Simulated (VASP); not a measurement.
A convergence study with VASP on LiI (space group no. 225 when undisturbed): a few settings are varied, all else stays as given below, so the limit is that of these other settings. One atom is moved off its site, so that forces are finite.

```
CELL_PARAMETERS angstrom
      0.00000     3.02505     3.02505
      3.02505     0.00000     3.02505
      3.02505     3.02505     0.00000
ATOMIC_POSITIONS crystal
  Li 0.00826 0.00826 0.99174
  I  0.50000 0.50000 0.50000
```

Computed with PBE GGA, VASP's PBE PAW potentials (set 64) (plane waves; VASP). The last row used: 400 eV cut-off, 7×7×7 Γ-centred mesh, Fermi-Dirac smearing of 0.050 eV, potentials Li_sv I.

```json
[
 {"setting": "NBANDS = 5", "pressure (GPa)": "-0.85", "irreducible k-points": "40"},
 {"setting": "NBANDS = 6", "pressure (GPa)": "-0.85", "irreducible k-points": "40"},
 {"setting": "NBANDS = 7", "pressure (GPa)": "-0.84", "irreducible k-points": "40"},
 {"setting": "NBANDS = 8", "pressure (GPa)": "-0.84", "irreducible k-points": "40"},
 {"setting": "NBANDS = 9", "pressure (GPa)": "-0.84", "irreducible k-points": "40"},
 {"setting": "NBANDS = 11", "pressure (GPa)": "-0.84", "irreducible k-points": "40"},
 {"setting": "NBANDS = 15", "pressure (GPa)": "-0.84", "irreducible k-points": "40"},
 {"setting": "NBANDS = 21", "pressure (GPa)": "-0.83", "irreducible k-points": "40"},
 {"setting": "NBANDS = 37", "pressure (GPa)": "-0.84", "irreducible k-points": "40"}
]
```

VASP warned of too few bands at NBANDS = 5.

Left out are rungs that failed or repeat a setting and relaxations that didn't move; long series are thinned to 24 rows.

The structure is a typed LiI crystal (space group no. 225). The cell was not relaxed at this level, and the Li atom is moved off its ideal site. The warning at NBANDS = 5 arises because every band is then filled. LiI is an insulator, so its ground state needs no empty bands.
